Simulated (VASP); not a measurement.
Consider the following.

```
NiO
1.0
    0.00000     2.12520     2.12520
    2.12520     0.00000     2.12520
    2.12520     2.12520     0.00000
Ni O
1 1
Direct
  0.00000   0.00000   0.00000
  0.50000   0.50000   0.50000
```

The numbers are results of HSE06 screened hybrid, VASP's PBE PAW potentials (set 64) (plane waves; VASP), not measurements. Run with 400 eV cut-off, 7×7×7 Γ-centred mesh, Gaussian smearing of 0.050 eV, potentials Ni O.

At this cut-off the stress carries a Pulay error, which pulls relaxed volumes low. The run has a spin-polarised start. With one Ni per cell the order is ferromagnetic, whereas real NiO is antiferromagnetic. Other spin orders were not tried in this run.

Give the stress tensor in GPa (positive for a compressed cell).

```
-12.50    0.00    0.00
  0.00  -12.50    0.00
  0.00    0.00  -12.50
```
The pressure is its mean diagonal, -12.50 GPa.

The structure comes from a computed database's NiO entry; how it stands against other phases isn't given here. The cell was not relaxed at this level.
